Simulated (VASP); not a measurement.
Method: r2SCAN meta-GGA, VASP's PBE PAW potentials (set 64) (plane waves; VASP).

A VASP calculation is set up with these files.

**INCAR**
```
! general
SYSTEM  = Mg2Si
PREC    = Accurate
ENCUT   = 520
LREAL   = F
LASPH   = T

! electronic loop
EDIFF   = 1E-7
NELM    = 100
ALGO    = Normal
LMIXTAU = T

! smearing
ISMEAR  = 0
SIGMA   = 0.05

! functional
METAGGA = R2SCAN

! ions
ISIF    = 2

! output
LWAVE   = F
LCHARG  = F
```

**KPOINTS**
```
Automatic mesh
0
Gamma
6 6 6
0 0 0
```

**POSCAR**
```
Mg2Si
3.1954270
  0.0000000000   1.0000000356   1.0000000356
  1.0000000356   0.0000000000   1.0000000356
  1.0000000356   1.0000000356   0.0000000000
Mg Si
2 1
direct
  0.2500000000   0.2500000000   0.2500000000
  0.7500000000   0.7500000000   0.7500000000
  1.0000000000   0.0000000000   0.0000000000
```

POTCAR, in this order: Mg Si (PBE.64 set). Program: vasp_std.

Output of the run:

File OSZICAR:
```
       N       E                     dE             d eps       ncg     rms          rms(c)
DAV:   1    -0.516071908699E+01   -0.51607E+01   -0.28886E+03   256   0.748E+02
DAV:   2    -0.184413734794E+02   -0.13281E+02   -0.12195E+02   376   0.650E+01
DAV:   3    -0.187378699032E+02   -0.29650E+00   -0.29650E+00   304   0.107E+01
DAV:   4    -0.187402407870E+02   -0.23709E-02   -0.23709E-02   440   0.106E+00
DAV:   5    -0.187402419683E+02   -0.11812E-05   -0.11814E-05   296   0.268E-02    0.415E+00
DAV:   6    -0.177171701014E+02    0.10231E+01   -0.11353E+00   320   0.569E+00    0.282E+00
DAV:   7    -0.176280503236E+02    0.89120E-01   -0.62614E-01   312   0.360E+00    0.129E+00
DAV:   8    -0.176309476115E+02   -0.28973E-02   -0.22575E-01   256   0.296E+00    0.577E-01
DAV:   9    -0.176570270526E+02   -0.26079E-01   -0.47824E-02   272   0.157E+00    0.156E-01
DAV:  10    -0.176585393872E+02   -0.15123E-02   -0.45173E-03   272   0.578E-01    0.583E-02
DAV:  11    -0.176578295742E+02    0.70981E-03   -0.19946E-04   328   0.169E-01    0.424E-02
DAV:  12    -0.176590857586E+02   -0.12562E-02   -0.79684E-04   256   0.274E-01    0.112E-02
DAV:  13    -0.176591073072E+02   -0.21549E-04   -0.92440E-05   280   0.738E-02    0.728E-03
DAV:  14    -0.176591079551E+02   -0.64797E-06   -0.76039E-06   304   0.326E-02    0.386E-03
DAV:  15    -0.176591095155E+02   -0.15604E-05   -0.82788E-06   272   0.371E-02    0.262E-03
DAV:  16    -0.176591109459E+02   -0.14304E-05   -0.62180E-07   376   0.959E-03    0.197E-03
DAV:  17    -0.176591112806E+02   -0.33475E-06   -0.11217E-06   272   0.108E-02    0.704E-04
DAV:  18    -0.176591115019E+02   -0.22133E-06   -0.38471E-07   304   0.576E-03    0.370E-04
DAV:  19    -0.176591113929E+02    0.10904E-06   -0.25499E-08   168   0.140E-03    0.255E-04
DAV:  20    -0.176591114076E+02   -0.14681E-07   -0.10720E-09   160   0.374E-04
   1 F= -.17659111E+02 E0= -.17659111E+02  d E =-.567208E-11
```

### OUTCAR
```
------------------------ aborting loop because EDIFF is reached ----------------------------------------
  FORCE on cell =-STRESS in cart. coord.  units (eV):
  Direction    XX          YY          ZZ          XY          YZ          ZX
  --------------------------------------------------------------------------------------
  Total       -0.6791402     -0.6791402     -0.6791402      0.0000000     -0.0000000      0.0000000
  in kB      -16.6745166    -16.6745166    -16.6745166      0.0000000     -0.0000000      0.0000000
  external PRESSURE =     -16.6745166 kB  Pullay stress =       0.0000000 kB
  volume of cell :       65.26
      direct lattice vectors                 reciprocal lattice vectors
     0.000000000  3.195427114  3.195427114    -0.156473605  0.156473605  0.156473605
     3.195427114  0.000000000  3.195427114     0.156473605 -0.156473605  0.156473605
     3.195427114  3.195427114  0.000000000     0.156473605  0.156473605 -0.156473605
 POSITION                                       TOTAL-FORCE (eV/Angst)
 -----------------------------------------------------------------------------------
      1.59771      1.59771      1.59771        -0.000000      0.000000     -0.000000
      4.79314      4.79314      4.79314        -0.000000     -0.000000      0.000000
      0.00000      0.00000      0.00000         0.000000      0.000000      0.000000
 -----------------------------------------------------------------------------------
    total drift:                               -0.000000     -0.000000     -0.000000
  FREE ENERGIE OF THE ION-ELECTRON SYSTEM (eV)
  ---------------------------------------------------
  free  energy   TOTEN  =       -17.6591114076 eV

  energy  without entropy=      -17.6591114076  energy(sigma->0) =      -17.65911141
```
(Selected blocks of OUTCAR.)

The compound is Mg2Si in the antifluorite structure. This cell is one point of a volume scan, at 1.03 of the reference volume.
